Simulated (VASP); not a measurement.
VASP runs on MnAs (space group P6_3/mmc) share one base input (PBE GGA, plane waves, VASP's PBE PAW potentials (set 64)) and change the settings named in each case.

### POSCAR
```
MnAs
1
    1.8600000000    -3.2216140000     0.0000000000
    1.8600000000     3.2216140000     0.0000000000
    0.0000000000     0.0000000000     5.7000000000
Mn As
2 2
Direct
  0.0000000000   0.0000000000   0.5000000000
  0.0000000000   0.0000000000   0.0000000000
  0.3333330000   0.6666670000   0.2500000000
  0.6666670000   0.3333330000   0.7500000000
```

INCAR:
```
# general
SYSTEM  = MnAs
PREC    = Accurate
ENCUT   = 300
LREAL   = .False.
LASPH   = .True.

# electronic loop
EDIFF   = 1E-6
NELM    = 100
ALGO    = Normal
LMAXMIX = 4

# smearing
ISMEAR  = 0
SIGMA   = 0.05

# functional
GGA     = PE

# spin
ISPIN   = 2
MAGMOM  = 2*3.5 2*0.0

# ions
ISIF    = 2

# output
LWAVE   = .False.
LCHARG  = .False.
LORBIT  = 11
```

**KPOINTS**
```
Regular mesh
0
Gamma
 5 5 3
0 0 0
```

POTCAR, in this order: Mn_pv As (PBE.64 set). Program: vasp_std.

| change | E(σ→0) (eV/atom) | pressure (GPa) | −TS (eV) |
|---|---|---|---|
| base run | -7.0489 | -3.04 | -0.0056 |
| GGA removed, POTCAR Mn_pv As (LDA.64 set) | -7.7242 | -14.62 | -0.0046 |
| GGA_COMPAT = .FALSE., ISPIN removed, ISYM = 0, LNONCOLLINEAR = .TRUE., LSORBIT = .TRUE., MAGMOM = 0.0 0.0 3.5 0.0 0.0 3.5 0.0 0.0 0.0 0.0 0.0 0.0, program vasp_ncl | -7.0621 | -2.93 | -0.0056 |
| KPOINTS 3×3×2 Γ-centred mesh | -7.0347 | -5.77 | -0.0042 |
 Energies of different potentials or functionals have different zeros. At this cut-off the stress carries a Pulay error, which pulls relaxed volumes low. The moments were started parallel, and other spin orders were not tried in this run.

The structure is a typed MnAs crystal (P6_3/mmc). The cell was not relaxed at this level, and it may have been scaled.
